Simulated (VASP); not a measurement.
# YbC (P-6m2) in VASP: single point with PBEsol

Aim: the single point of YbC with PBEsol.

All numbers are computed with VASP 6.6.1; they aren't measurements. Logs are shortened: lines on timing, memory, paths and dates and some standing lists are left out, and cuts for length are marked.

## (1) Starting point

The structure is hexagonal, space group P-6m2 (No. 187). The conventional cell has a = 3.422 Å, b = 3.422 Å, c = 3.077 Å, α = 90.00°, β = 90.00°, γ = 120.00°. Around Yb (site symmetry -6m2) lie 6 C at 2.50 Å. Around C (site symmetry -6m2) lie 6 Yb at 2.50 Å.

The cell comes from a database or a generator and needn't be the stable form of this composition.

## (2) Single point, PBEsol, collinear spin, typed start

INCAR reads:

```
SYSTEM = YbC
PREC = Accurate ; ENCUT = 520
EDIFF = 1E-6 ; ISMEAR = 0
SIGMA = 0.05 ; LREAL = .False.
LASPH = .True. ; NELM = 150
ALGO = Normal ; ISIF = 2
LWAVE = .False. ; LCHARG = .True.
ISPIN = 2 ; MAGMOM = 0.05 0
LORBIT = 11 ; LMAXMIX = 6
GGA = PS ; LELF = .True.
LVHAR = .True. ; NBANDS = 25
```

KPOINTS reads:

```
Automatic mesh
0
Gamma
  12 12 10
  0 0 0
```

POSCAR reads:

```
YbC
1.0
    3.4215670912      0.0000000000      0.0000000000
   -1.7107835456      2.9631640217      0.0000000000
    0.0000000000      0.0000000000      3.0766258105
Yb C
1 1
Direct
    0.0000000000      0.0000000000      0.0000000000
    0.6666666667      0.3333333333      0.5000000000
```

Potentials or basis: VASP PAW PBE potentials, release 64 (Yb, C).

On the command line:

```bash
$ cat potpaw_PBE.64/Yb/POTCAR potpaw_PBE.64/C/POTCAR > POTCAR
$ mpirun -np 1 vasp_std > vasp.out
```

OUTCAR:

```text
SYSTEM = YbC
   PREC = Accurate
   ENCUT = 520
   EDIFF = 1E-6
   ISMEAR = 0
   LREAL = .False.
   LASPH = .True.
   NELM = 150
   ISIF = 2
   ISPIN = 2
   LORBIT = 11
   GGA = PS

 ion  position               nearest neighbor table
   1  0.000  0.000  0.000-   2 2.50   2 2.50   2 2.50   2 2.50   2 2.50   2 2.50
   2  0.667  0.333  0.500-   1 2.50   1 2.50   1 2.50   1 2.50   1 2.50   1 2.50

  LATTYP: Found a hexagonal cell.
 ALAT       =     3.4215670912
 C/A-ratio  =     0.8991861707

  Lattice vectors:

 A1 = (   3.4215670912,   0.0000000000,   0.0000000000)
 A2 = (  -1.7107835456,   2.9631640217,   0.0000000000)
 A3 = (   0.0000000000,   0.0000000000,   3.0766258105)

Analysis of symmetry for initial positions (statically):
=====================================================================
 Subroutine PRICEL returns:
 Original cell was already a primitive cell.

 Routine SETGRP: Setting up the symmetry group for a
 hexagonal supercell.

 Subroutine GETGRP returns: Found 12 space group operations
 (whereof 12 operations were pure point group operations)
 out of a pool of 24 trial point group operations.

The static configuration has the point symmetry D_3h.

Analysis of symmetry for dynamics (positions and initial velocities):
=====================================================================
 Subroutine PRICEL returns:
 Original cell was already a primitive cell.

 Routine SETGRP: Setting up the symmetry group for a
 hexagonal supercell.

 Subroutine GETGRP returns: Found 12 space group operations
 (whereof 12 operations were pure point group operations)
 out of a pool of 24 trial point group operations.

The dynamic configuration has the point symmetry D_3h.

Analysis of structural, dynamic, and magnetic symmetry:
=====================================================================
 Subroutine PRICEL returns:
 Original cell was already a primitive cell.

 Routine SETGRP: Setting up the symmetry group for a
 hexagonal supercell.

 Subroutine GETGRP returns: Found 12 space group operations
 (whereof 12 operations were pure point group operations)
 out of a pool of 24 trial point group operations.

The overall configuration has the point symmetry D_3h.

 Subroutine INISYM returns: Found 12 space group operations
 (whereof 12 operations are pure point group operations),
 and found     1 'primitive' translations

----------------------------------------------------------------------------------------

                                     Primitive cell

  volume of cell :      31.1929

  direct lattice vectors                    reciprocal lattice vectors
     3.421567091  0.000000000  0.000000000     0.292263742  0.168738550  0.000000000
    -1.710783546  2.963164022  0.000000000     0.000000000  0.337477100  0.000000000
     0.000000000  0.000000000  3.076625810     0.000000000  0.000000000  0.325031402

  length of vectors
     3.421567091  3.421567091  3.076625810     0.337477100  0.337477100  0.325031402

  position of ions in fractional coordinates (direct lattice)
     0.000000000  0.000000000  0.000000000
     0.666666667  0.333333333  0.500000000

  ion indices of the primitive-cell ions
   primitive index   ion index
                 1           1
                 2           2

----------------------------------------------------------------------------------------

 KPOINTS: Automatic mesh

Automatic generation of k-mesh.
 Grid dimensions read from file:
 generate k-points for:   12   12   10

 Generating k-lattice:

  Cartesian coordinates                     Fractional coordinates (reciprocal lattice)
     0.024355312  0.014061546  0.000000000     0.083333333  0.000000000  0.000000000
     0.000000000  0.028123092  0.000000000     0.000000000  0.083333333  0.000000000
     0.000000000  0.000000000  0.032503140     0.000000000  0.000000000  0.100000000

  Length of vectors
     0.028123092  0.028123092  0.032503140

  Shift w.r.t. Gamma in fractional coordinates (k-lattice)
     0.000000000  0.000000000  0.000000000

 Subroutine IBZKPT returns following result:
 ===========================================

 Found    114 irreducible k-points:

 Following reciprocal coordinates:
            Coordinates               Weight
  0.000000  0.000000  0.000000      1.000000
  0.083333  0.000000  0.000000      6.000000
  0.166667  0.000000  0.000000      6.000000
  0.250000  0.000000  0.000000      6.000000
  0.333333  0.000000  0.000000      6.000000
  0.416667  0.000000  0.000000      6.000000
[... 16 lines left out ...]
  0.250000  0.000000  0.100000     12.000000
  0.333333  0.000000  0.100000     12.000000
 [... further k-points ...]
   k-points           NKPTS =    114   k-points in BZ     NKDIM =    114   number of bands    NBANDS=     25
   number of dos      NEDOS =    301   number of ions     NIONS =      2
   total plane-waves  NPLWV =  18816
   dimension x,y,z NGX =    28 NGY =   28 NGZ =   24
   dimension x,y,z NGXF=    56 NGYF=   56 NGZF=   48
   ions per type =               1   1
   NGX,Y,Z   is equivalent  to a cutoff of  13.60, 13.60, 12.97 a.u.
   NGXF,Y,Z  is equivalent  to a cutoff of  27.21, 27.21, 25.94 a.u.
 SYSTEM =  YbC
   PREC   = accura    normal or accurate (medium, high low for compatibility)
   ISTART =      0    job   : 0-new  1-cont  2-samecut
   ICHARG =      2    charge: 1-file 2-atom 10-const
   ISPIN  =      2    spin polarized calculation?
   LNONCOLLINEAR =      F non collinear calculations
   LSORBIT =      F    spin-orbit coupling
   LASPH  =      T    aspherical Exc in radial PAW
   ENCUT  =  520.0 eV  38.22 Ry    6.18 a.u.   6.36  6.36  5.72*2*pi/ulx,y,z
   NELM   =    150;   NELMIN=  2; NELMDL= -5     # of ELM steps
   EDIFF  = 0.1E-05   stopping-criterion for ELM
   LREAL  =      F    real-space projection
   EDIFFG = 0.1E-04   stopping-criterion for IOM
   NSW    =      0    number of steps for IOM
   IBRION =     -1    ionic relax: 0-MD 1-quasi-New 2-CG
   NFREE  =      0    steps in history (QN), initial steepest desc. (CG)
   ISIF   =      2    stress and relaxation
   ISYM   =      2    0-nonsym 1-usesym 2-fastsym
   POTIM  = 0.5000    time-step for ionic-motion
   TEBEG  =    0.0;   TEEND  =   0.0 temperature during run
   PSTRESS=    0.0 pullay stress
   NELECT =      28.0000    total number of electrons
   NUPDOWN=      -1.0000    fix difference up-down
   EMIN   =  10.00;   EMAX   =-10.00  energy-range for DOS
   EFERMI =   0.00;   METHOD = LEGACY
   ISMEAR =     0;   SIGMA  =   0.05  broadening in eV -4-tet -1-fermi 0-gaus
   EFERMI_NEDOS =   21; number of points for ismear=-14 and -15
   IALGO  =     38    algorithm
   IMIX   =      4    mixing-type and parameters
     AMIX     =   0.40;   BMIX     =  1.00
     AMIX_MAG =   1.60;   BMIX_MAG =  1.00
  volume/ion in A,a.u.               =      15.60       105.25
  Fermi-wavevector in a.u.,A,eV,Ry     =   1.579219  2.984291 33.932014  2.493933
  Thomas-Fermi vector in A             =   2.679632
   LORBIT       =     11    0 simple, 1 ext, 2 COOP (PROOUT), +10 PAW based schemes
   GGA     = PS    functional components
   LHFCALC =     F    Hartree Fock is set to
   AEXX    =    0.0000 exact exchange contribution
   IVDW    =     0    specifies the selected vdW correction
   LEPSILON=     F    determine dielectric tensor
   LRPA    =     F    only Hartree local field effects (RPA)
 spin polarized calculation
 Gauss-broadening in eV      SIGMA  =   0.05
  energy-cutoff  :      520.00
  volume of cell :       31.19
 maximum number of plane-waves:       853
 NGX is ok and might be reduce to    28
   NGX = 13   NGY = 13   NGZ = 11

 number of electron      27.9999993 magnetization      -0.0048205

 number of electron      27.9999993 magnetization       0.1826780

 Free energy of the ion-electron system (eV)
  ---------------------------------------------------
  ext. energy  EPLUGINS =         0.00000000
  ---------------------------------------------------
  free energy    TOTEN  =       -12.31090722 eV

  energy without entropy =      -12.30725429  energy(sigma->0) =      -12.30908075

 E-fermi :   2.6219     XC(G=0): -11.7628

 val. band max:        2.6123935888   @ k =   0.3333   0.1667   0.4000
 cond. band min:       2.6239492136   @ k =   0.2500   0.1667   0.1000
 fundamental gap:      0.0115556248
 Fermi energy:         2.6219269298

 spin component 1

 k-point     1 :       0.0000    0.0000    0.0000
  band No.  band energies     occupation
      1     -48.4890      1.00000
      2     -20.4127      1.00000
      3     -20.4127      1.00000
      4     -20.2656      1.00000
      5      -8.0063      1.00000
      6       1.6443      1.00000
[... 17 lines left out ...]
     24      17.9307      0.00000
     25      21.1610      0.00000

 k-point     2 :       0.0833    0.0000    0.0000
  band No.  band energies     occupation
      1     -48.4867      1.00000
      2     -20.4605      1.00000
      3     -20.4227      1.00000
      4     -20.2602      1.00000
      5      -7.8873      1.00000
      6       1.4664      1.00000
[... 17 lines left out ...]
     24      18.3013      0.00000
     25      20.7363      0.00000

 k-point     3 :       0.1667    0.0000    0.0000
  band No.  band energies     occupation
      1     -48.4805      1.00000
      2     -20.5880      1.00000
      3     -20.4498      1.00000
      4     -20.2456      1.00000
      5      -7.5564      1.00000
      6       0.9148      1.00000
[... 552 lines left out ...]
 k-point    23 :       0.2500    0.0000    0.1000
  band No.  band energies     occupation
      1     -48.4662      1.00000
      2     -20.7415      1.00000
      3     -20.4750      1.00000
      4     -20.3310      1.00000
      5      -6.9588      1.00000
      6       0.2944      1.00000
[... 17 lines left out ...]
     24      19.4015      0.00000
     25      20.8513      0.00000

 k-point    24 :       0.3333    0.0000    0.1000
  band No.  band energies     occupation
      1     -48.4577      1.00000
      2     -20.9003      1.00000
      3     -20.5109      1.00000
      4     -20.3084      1.00000
      5      -6.5016      1.00000
      6      -0.3001      1.00000
[... 17 lines left out ...]
     24      20.0117      0.00000
     25      21.0773      0.00000

 [... further k-points ...]

 spin component 2

 k-point     1 :       0.0000    0.0000    0.0000
  band No.  band energies     occupation
      1     -48.4683      1.00000
      2     -20.3961      1.00000
      3     -20.3961      1.00000
      4     -20.2431      1.00000
      5      -7.8771      1.00000
      6       1.7092      1.00000
[... 17 lines left out ...]
     24      18.0201      0.00000
     25      21.1860      0.00000

 k-point     2 :       0.0833    0.0000    0.0000
  band No.  band energies     occupation
      1     -48.4660      1.00000
      2     -20.4437      1.00000
      3     -20.4060      1.00000
      4     -20.2378      1.00000
      5      -7.7573      1.00000
      6       1.5505      1.00000
[... 17 lines left out ...]
     24      18.3831      0.00000
     25      20.7659      0.00000

 k-point     3 :       0.1667    0.0000    0.0000
  band No.  band energies     occupation
      1     -48.4598      1.00000
      2     -20.5709      1.00000
      3     -20.4331      1.00000
      4     -20.2232      1.00000
      5      -7.4240      1.00000
      6       1.0234      1.00000
[... 552 lines left out ...]
 k-point    23 :       0.2500    0.0000    0.1000
  band No.  band energies     occupation
      1     -48.4455      1.00000
      2     -20.7241      1.00000
      3     -20.4583      1.00000
      4     -20.3082      1.00000
      5      -6.8219      1.00000
      6       0.4072      1.00000
[... 17 lines left out ...]
     24      19.4929      0.00000
     25      20.8935      0.00000

 k-point    24 :       0.3333    0.0000    0.1000
  band No.  band energies     occupation
      1     -48.4371      1.00000
      2     -20.8826      1.00000
      3     -20.4942      1.00000
      4     -20.2857      1.00000
      5      -6.3603      1.00000
      6      -0.1863      1.00000
[... 17 lines left out ...]
     24      20.0980      0.00000
     25      21.1207      0.00000

 [... further k-points ...]

------------------------ aborting loop because EDIFF is reached ----------------------------------------

  FORCE on cell =-STRESS in cart. coord.  units (eV):
  Direction    XX          YY          ZZ          XY          YZ          ZX
  --------------------------------------------------------------------------------------
  -------------------------------------------------------------------------------------
  Total       -0.9342141     -0.9342141     -0.9324241     -0.0000000     -0.0000000      0.0000000
  in kB      -47.9845666    -47.9845666    -47.8926270     -0.0000000     -0.0000000      0.0000000
  external PRESSURE =     -47.9539200 kB  Pullay stress =       0.0000000 kB

 VOLUME and BASIS-vectors are now :
 -----------------------------------------------------------------------------
  energy-cutoff  :      520.00
  volume of cell :       31.19
      direct lattice vectors                 reciprocal lattice vectors
     3.421567091  0.000000000  0.000000000     0.292263742  0.168738550  0.000000000
    -1.710783546  2.963164022  0.000000000     0.000000000  0.337477100  0.000000000
     0.000000000  0.000000000  3.076625810     0.000000000  0.000000000  0.325031402

 POSITION                                       TOTAL-FORCE (eV/Angst)
 -----------------------------------------------------------------------------------
      0.00000      0.00000      0.00000        -0.000000      0.000000      0.000000
      1.71078      0.98772      1.53831         0.000000     -0.000000      0.000000
 -----------------------------------------------------------------------------------
    total drift:                               -0.000000      0.000000      0.000000

  FREE ENERGIE OF THE ION-ELECTRON SYSTEM (eV)
  ---------------------------------------------------
  free  energy   TOTEN  =       -12.3109072164 eV

  energy  without entropy=      -12.3072542929  energy(sigma->0) =      -12.30908075

 total charge

# of ion       s       p       d       f       tot
--------------------------------------------------
    1        2.188   6.101   0.594  13.369  22.252
    2        0.913   1.312   0.000   0.000   2.224
--------------------------------------------------
tot          3.100   7.413   0.594  13.369  24.476

 magnetization (x)

# of ion       s       p       d       f       tot
--------------------------------------------------
    1       -0.000   0.011   0.011   0.031   0.053
    2        0.003   0.065   0.000   0.000   0.068
--------------------------------------------------
tot          0.003   0.076   0.011   0.031   0.121
```

It took 11 min on 1 thread of Intel Xeon Platinum 8175M at 2.50GHz (Skylake/Cascade Lake), shared host; peak memory 0.3 GiB.

What came out:

* Free energy: -12.3109 eV
* Pressure: -4.8 GPa
* Band gap on the k mesh: none (metal or under the smearing width)
* Net moment: 0.18 μB per cell
* Site moments: Yb +0.05; C +0.07 μB
* Valence electrons inside the program's atomic spheres: Yb 22.25; C 2.22

Caveat: the PAW data sets were made with another functional, which shifts forces and pressure a little; spin-orbit coupling is left out, which moves the levels of the heavy elements; without U or exact exchange the f levels are misplaced, which can close gaps and shift moments and volumes.
